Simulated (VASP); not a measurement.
All values below come from PBEsol GGA, VASP's PBE PAW potentials (set 64) (plane waves; VASP 6.6.1).

Input for VASP

**POSCAR**
```
GdSi3Ir
9.6102360
 -0.2142927603   0.2142927603   0.5000000000
  0.2142927603  -0.2142927603   0.5000000000
  0.2142927603   0.2142927603  -0.5000000000
Gd Si Ir
1 3 1
direct
  0.0006600000   0.0006600000   0.0000000000
  0.5848200000   0.5848200000   0.0000000000
  0.2349400000   0.7349400000   0.5000000000
  0.7349400000   0.2349400000   0.5000000000
  0.3461500000   0.3461500000   0.0000000000
```

KPOINTS:
```
Automatic mesh
0
gamma
  7 7 7
```

### INCAR
```
SIGMA  =  0.1   ! width (eV)
LCHARG  =  .FALSE.
ALGO  =  Normal   ! blocked Davidson
LWAVE  =  .FALSE.
ISMEAR  =  -1
NELM  =  100   ! most electronic steps
ISPIN  =  2   ! spin-polarised
EDIFF  =  1E-6   ! SCF stop (eV)
LREAL  =  .FALSE.
LMAXMIX  =  6
LASPH  =  .TRUE.
ISIF  =  2
PREC  =  Accurate
ENCUT  =  300
LORBIT  =  11   ! lm-projected
SYSTEM  =  GdSi3Ir
GGA  =  PS   ! PBEsol
```

POTCAR, in this order: Gd Si Ir (PBE.64 set). Program: vasp_std. The INCAR's line for the spin-polarised start is left out here.

Output of the run:

OSZICAR:
```
       N       E                     dE             d eps       ncg     rms          rms(c)
DAV:   1     0.180915136360E+03    0.18092E+03   -0.10945E+04  5331   0.209E+03
DAV:   2    -0.645327549305E+01   -0.18737E+03   -0.16912E+03  4962   0.304E+02
DAV:   3    -0.390568544776E+02   -0.32604E+02   -0.31240E+02  5420   0.110E+02
DAV:   4    -0.423720820910E+02   -0.33152E+01   -0.32898E+01  7514   0.333E+01
DAV:   5    -0.425316961626E+02   -0.15961E+00   -0.15931E+00  7016   0.774E+00    0.439E+01
DAV:   6    -0.475265639773E+02   -0.49949E+01   -0.26903E+01  5796   0.101E+02    0.113E+02
DAV:   7    -0.436707955067E+02    0.38558E+01   -0.34066E+01  5989   0.803E+01    0.364E+01
DAV:   8    -0.453018343287E+02   -0.16310E+01   -0.70403E+00  5553   0.742E+01    0.664E+01
DAV:   9    -0.436070501185E+02    0.16948E+01   -0.32861E+00  6666   0.274E+01    0.209E+01
DAV:  10    -0.434407045827E+02    0.16635E+00   -0.49764E-01  7320   0.980E+00    0.137E+01
DAV:  11    -0.433650496978E+02    0.75655E-01   -0.80161E-01  6978   0.218E+01    0.119E+01
DAV:  12    -0.434079500234E+02   -0.42900E-01   -0.20436E-01  7229   0.457E+00    0.773E+00
DAV:  13    -0.434363190952E+02   -0.28369E-01   -0.57388E-02  7276   0.499E+00    0.781E+00
DAV:  14    -0.434575608845E+02   -0.21242E-01   -0.24340E-02  7792   0.285E+00    0.727E+00
DAV:  15    -0.434739238564E+02   -0.16363E-01   -0.10951E-02  8025   0.196E+00    0.510E+00
DAV:  16    -0.434471093209E+02    0.26815E-01   -0.14427E-02  6307   0.306E+00    0.357E+00
DAV:  17    -0.434068000170E+02    0.40309E-01   -0.34315E-02  5922   0.580E+00    0.237E+00
DAV:  18    -0.433947014851E+02    0.12099E-01   -0.15776E-02  7949   0.237E+00    0.190E+00
DAV:  19    -0.433924626799E+02    0.22388E-02   -0.52378E-03  8298   0.630E-01    0.186E+00
DAV:  20    -0.433931396549E+02   -0.67698E-03   -0.98387E-04  6699   0.232E-01    0.213E+00
DAV:  21    -0.433932145217E+02   -0.74867E-04   -0.64972E-05  6608   0.353E-02    0.209E+00
DAV:  22    -0.433908703374E+02    0.23442E-02   -0.92729E-04  5361   0.741E-01    0.231E+00
DAV:  23    -0.433806594086E+02    0.10211E-01   -0.10470E-02  5497   0.305E+00    0.194E+00
DAV:  24    -0.433761927319E+02    0.44667E-02   -0.73703E-03  6487   0.220E+00    0.126E+00
DAV:  25    -0.433751444139E+02    0.10483E-02   -0.37939E-03  8256   0.101E+00    0.774E-01
DAV:  26    -0.433750346115E+02    0.10980E-03   -0.11851E-03  8415   0.307E-01    0.520E-01
DAV:  27    -0.433750410739E+02   -0.64623E-05   -0.25609E-04  6461   0.641E-02    0.386E-01
DAV:  28    -0.433748931577E+02    0.14792E-03   -0.14705E-04  6047   0.339E-01    0.314E-01
DAV:  29    -0.433748290152E+02    0.64143E-04   -0.14318E-04  6560   0.299E-01    0.169E-01
DAV:  30    -0.433748354558E+02   -0.64406E-05   -0.53373E-05  6867   0.456E-02    0.825E-02
DAV:  31    -0.433748337004E+02    0.17554E-05   -0.41157E-06  5111   0.297E-02    0.598E-02
DAV:  32    -0.433748299134E+02    0.37870E-05   -0.24513E-06  4121   0.437E-02    0.474E-02
DAV:  33    -0.433748272895E+02    0.26240E-05   -0.23896E-06  3822   0.389E-02    0.319E-02
DAV:  34    -0.433748261430E+02    0.11465E-05   -0.50364E-06  5514   0.447E-02    0.151E-02
DAV:  35    -0.433748260687E+02    0.74238E-07   -0.10935E-06  3284   0.172E-02
   1 F= -.43374826E+02 E0= -.43347612E+02  d E =-.544272E-01  mag=     6.8515
```

File OUTCAR:
```
------------------------ aborting loop because EDIFF is reached ----------------------------------------
  FORCE on cell =-STRESS in cart. coord.  units (eV):
  Direction    XX          YY          ZZ          XY          YZ          ZX
  --------------------------------------------------------------------------------------
  Total        2.9972279      2.9972279      3.4814198      0.0000000     -0.0000000      0.0000000
  in kB       58.9092098     58.9092098     68.4257913      0.0000000     -0.0000000      0.0000000
  external PRESSURE =      62.0814037 kB  Pullay stress =       0.0000000 kB
  volume of cell :       81.52
      direct lattice vectors                 reciprocal lattice vectors
    -2.059404000  2.059404000  4.805118000     0.000000000  0.242788690  0.104055717
     2.059404000 -2.059404000  4.805118000     0.242788690  0.000000000  0.104055717
     2.059404000  2.059404000 -4.805118000     0.242788690  0.242788690  0.000000000
 POSITION                                       TOTAL-FORCE (eV/Angst)
 -----------------------------------------------------------------------------------
      0.00000      0.00000      0.00634         0.000000      0.000000      0.011841
      0.00000      0.00000      5.62026        -0.000000     -0.000000      0.180034
      2.05940      0.00000      2.25783        -0.000000     -0.000000     -0.276134
      0.00000      2.05940      2.25783         0.000000      0.000000     -0.276134
      0.00000      0.00000      3.32658        -0.000000     -0.000000      0.360392
 -----------------------------------------------------------------------------------
    total drift:                               -0.000002     -0.000002     -0.001446
  FREE ENERGIE OF THE ION-ELECTRON SYSTEM (eV)
  ---------------------------------------------------
  free  energy   TOTEN  =       -43.3748260687 eV

  energy  without entropy=      -43.3203988620  energy(sigma->0) =      -43.34761247

 total charge

# of ion       s       p       d       f       tot
--------------------------------------------------
    1        2.017   5.576   0.553   7.067  15.213
    2        0.768   0.933   0.000   0.000   1.701
    3        0.767   0.881   0.000   0.000   1.648
    4        0.767   0.881   0.000   0.000   1.648
    5        0.766   0.868   7.356   0.000   8.990
--------------------------------------------------
tot          5.085   9.140   7.909   7.067  29.201

 magnetization (x)

# of ion       s       p       d       f       tot
--------------------------------------------------
    1       -0.005  -0.061   0.074   6.728   6.736
    2       -0.003  -0.012   0.000   0.000  -0.014
    3       -0.004  -0.011   0.000   0.000  -0.016
    4       -0.004  -0.011   0.000   0.000  -0.016
    5       -0.004  -0.012  -0.008   0.000  -0.025
--------------------------------------------------
tot         -0.020  -0.107   0.065   6.728   6.666
```
(Selected blocks of OUTCAR.)

### OUTCAR
```
 val. band max:        8.3586986882   @ k =  -0.2857  -0.4286   0.1429

 cond. band min:       8.3826983913   @ k =  -0.1429  -0.2857   0.1429


 Fermi energy:         8.3699421545

 spin component 1

 k-point     1 :       0.0000    0.0000    0.0000
  band No.  band energies     occupation
      1     -36.4640      1.00000
      2     -14.0280      1.00000
      3     -13.8830      1.00000
      4     -13.8830      1.00000
      5      -4.4045      1.00000
      6       1.1224      1.00000
      7       1.3589      1.00000
      8       2.5450      1.00000
      9       2.5450      1.00000
     10       3.5009      1.00000
     11       4.0198      1.00000
     12       4.0220      1.00000
     13       4.0220      1.00000
     14       4.0259      1.00000
     15       4.0884      1.00000
     16       4.0884      1.00000
     17       4.1353      1.00000
     18       4.9261      1.00000
     19       4.9689      1.00000
     20       5.2688      1.00000
     21       6.5126      1.00000
     22       6.5126      1.00000
     23       8.7058      0.03360
     24       8.7059      0.03360
     25       8.9977      0.00187
     26      10.6656      0.00000
     27      10.9213      0.00000

 k-point     2 :       0.1429   -0.0000    0.0000
  band No.  band energies     occupation
      1     -36.4633      1.00000
      2     -14.0266      1.00000
      3     -13.9122      1.00000
      4     -13.8810      1.00000
      5      -4.1805      1.00000
      6       0.7651      1.00000
      7       1.2220      1.00000
      8       2.5107      1.00000
      9       2.6063      1.00000
     10       3.6415      1.00000
     11       4.0087      1.00000
     12       4.0135      1.00000
     13       4.0288      1.00000
     14       4.0358      1.00000
     15       4.0708      1.00000
     16       4.0840      1.00000
     17       4.1460      1.00000
     18       4.7841      1.00000
     19       5.1978      1.00000
...
```

At this cut-off the stress carries a Pulay error, which pulls relaxed volumes low. The run has a spin-polarised start, and with one Gd per cell its order is ferromagnetic; antiferromagnetic orders were not tried. Unless said otherwise, spin-orbit coupling is left out, though it shifts the bands of the heavy elements here.

The structure comes from a computed database's GdSi3Ir entry (I4mm); how it stands against other phases isn't given here. The cell was not relaxed at this level: the database's lattice was scaled by 0.98 before the run, so its volume is 5.9 % smaller than the database's and the pressure is that of a compressed cell. The k-mesh is coarse (spacing up to 0.31 per Å, 2π included), so the numbers may not be converged in it.
